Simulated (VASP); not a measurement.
Set up this calculation in VASP 6.6.1, as the native input.

| Item | Value |
| --- | --- |
| Task | band structure |
| Functional | PBEsol |
| Potentials or basis | VASP PAW PBE potentials, release 64 (Ga_d, B, As) |
| Cutoff | 520 eV |
| k mesh | 2 × 2 × 2 |
| Occupations | gaussian, width 0.02 eV |
| Spin | no spin polarisation |
| Further INCAR settings | ALGO = Fast; EDIFF = 1e-07 |

The structure of GaBAs2 lies in POSCAR:

```
GaBAs2                                  
1.0
    2.5594704977      5.1607830457      2.6022487753
   -2.6010293150     -2.6007983121      5.2877640418
    5.2076276167     -5.2055360993      0.0008035342
  Ga              B               As            
     4     4     8
Direct
     0.9914954862791523    0.9943929492717991    0.4974806719508983
     0.5089032105535868    0.2540902154921992    0.8780641206355153
     0.9914954862791523    0.9943929492717991    0.9974806719508982
     0.5089032105535868    0.2540902154921992    0.3780641206355154
     0.0094799863081826    0.5156277447291917    0.7527297248809756
     0.0094799863081826    0.5156277447291917    0.2527297248809758
     0.4920596263310252    0.7306223964856974    0.6228311272713517
     0.4920596263310252    0.7306223964856974    0.1228311272713516
     0.1067787634072562    0.2221916803676275    0.7763312516307884
     0.1067787634072562    0.2221916803676275    0.2763312516307885
     0.1430233173864685    0.6663143933198407    0.5353360743395809
     0.6600761682497501    0.4701121035800776    0.6657779621714356
     0.5881834414845781    0.8966485167535668    0.8964490671194538
     0.1430233173864685    0.6663143933198407    0.0353360743395809
     0.6600761682497501    0.4701121035800776    0.1657779621714354
     0.5881834414845781    0.8966485167535668    0.3964490671194537
```

The cell comes from a database or a generator and needn't be the stable form of this composition.

The input as run:

INCAR

```
PREC = Accurate ; ENCUT = 520
EDIFF = 1E-7 ; ISMEAR = 0
SIGMA = 0.02 ; LREAL = False
LASPH = True ; NELM = 80
ALGO = Fast ; ISIF = 2
LWAVE = False ; LCHARG = False
GGA = PS ; KPAR = 2
```

KPOINTS

```
regular mesh
0
Gamma
  2 2 2
```

KPOINTS_OPT

```
path XGY,LGZ,NGM,RG
20
line-mode
reciprocal
 0.0000000000  0.0000000000 -0.5000000000  X
 0.0000000000  0.0000000000  0.0000000000  G

 0.0000000000  0.0000000000  0.0000000000  G
 0.0000000000  0.5000000000  0.0000000000  Y

 0.0000000000  0.5000000000 -0.5000000000  L
 0.0000000000  0.0000000000  0.0000000000  G

 0.0000000000  0.0000000000  0.0000000000  G
 0.5000000000 -0.5000000000  0.0000000000  Z

 0.5000000000 -0.5000000000 -0.5000000000  N
 0.0000000000  0.0000000000  0.0000000000  G

 0.0000000000  0.0000000000  0.0000000000  G
 0.5000000000  0.0000000000  0.0000000000  M

 0.5000000000  0.0000000000 -0.5000000000  R
 0.0000000000  0.0000000000  0.0000000000  G
```

Potentials or basis: VASP PAW PBE potentials, release 64 (Ga_d, B, As).

Command:

```bash
$ cat potpaw_PBE.64/Ga_d/POTCAR potpaw_PBE.64/B/POTCAR potpaw_PBE.64/As/POTCAR > POTCAR
$ mpirun -np 8 vasp_std > vasp.out
```

Results of the run:

| Property | Result |
| --- | --- |
| Pressure | 0.0 GPa |
| Largest force | 0.004 eV/Å |
| Band gap on the k mesh | 0.51 eV |
| Band gap along the path | 0.50 eV |

Caveat: the k mesh is coarse (spacing up to 0.53 Å⁻¹), so the values aren't converged; the PAW data sets were made with another functional, which shifts forces and pressure a little.

Run time: 6.2 min on 8 MPI ranks on AMD EPYC 7R13 Processor (Zen 3), on a shared host, peak memory 0.24 GiB a rank.
